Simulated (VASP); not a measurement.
All values below come from PBE GGA, VASP's PBE PAW potentials (set 64) (plane waves; VASP).

Input for VASP

**POSCAR**
```
Re(001) slab
1
    2.7723894845     0.0000000000     0.0000000000
   -1.3861947422     2.4009596078     0.0000000000
    0.0000000000     0.0000000000    28.5448435625
Re
6
Direct
  0.6666670000   0.3333330000   0.3801613428
  0.3333330000   0.6666670000   0.3066678609
  0.6666670000   0.3333330000   0.5377763061
  0.3333330000   0.6666670000   0.4622236939
  0.6666670000   0.3333330000   0.6933321391
  0.3333330000   0.6666670000   0.6198386572
```

File KPOINTS:
```
Automatic mesh
0
Gamma
11 11 1
0 0 0
```

**INCAR**
```
! general
SYSTEM  = Re(001) slab
PREC    = Normal
ENCUT   = 400
LREAL   = .False.
LASPH   = .True.

! electronic loop
EDIFF   = 1E-6
NELM    = 100
NELMIN  = 4
ALGO    = Normal
LMAXMIX = 6

! smearing
ISMEAR  = 1
SIGMA   = 0.1

! functional
GGA     = PE

! output
LWAVE   = .False.
LCHARG  = .False.
LORBIT  = 11
LVHAR   = .True.

! other
LDIPOL  = .True.
IDIPOL  = 3
DIPOL   = 0.5 0.5 0.5
```

POTCAR, in this order: Re (PBE.64 set). Program: vasp_std. Read from the step before: WAVECAR.

Unless said otherwise, spin-orbit coupling is left out, though it shifts the bands of the heavy elements here.

Estimate the energy per atom (σ→0), band gap (on the k-mesh).

```json
{
 "energy per atom (σ→0)": "-12.059 eV/atom",
 "band gap (on the k-mesh)": "none (metal, semimetal or under 0.01 eV)"
}
```

File OSZICAR:
```
...
DAV:  10    -0.723567056105E+02   -0.72169E-05   -0.93896E-05   925   0.475E-02    0.893E-03
DAV:  11    -0.723567082534E+02   -0.26429E-05   -0.47199E-05   927   0.361E-02    0.961E-03
DAV:  12    -0.723567108402E+02   -0.25868E-05   -0.23450E-05   799   0.406E-02    0.565E-03
DAV:  13    -0.723567136924E+02   -0.28522E-05   -0.17362E-05   843   0.166E-02    0.817E-03
DAV:  14    -0.723567133943E+02    0.29805E-06   -0.10641E-05   796   0.325E-02    0.644E-03
DAV:  15    -0.723567115454E+02    0.18489E-05   -0.78675E-06   657   0.317E-02    0.743E-03
DAV:  16    -0.723567118476E+02   -0.30218E-06   -0.19184E-06   588   0.455E-02
   1 F= -.72356712E+02 E0= -.72355827E+02  d E =-.265545E-02
```

The cell is a thin slab with vacuum, built from Re (hcp): (001) face. VASP warned that the highest band is occupied, so more bands are needed.
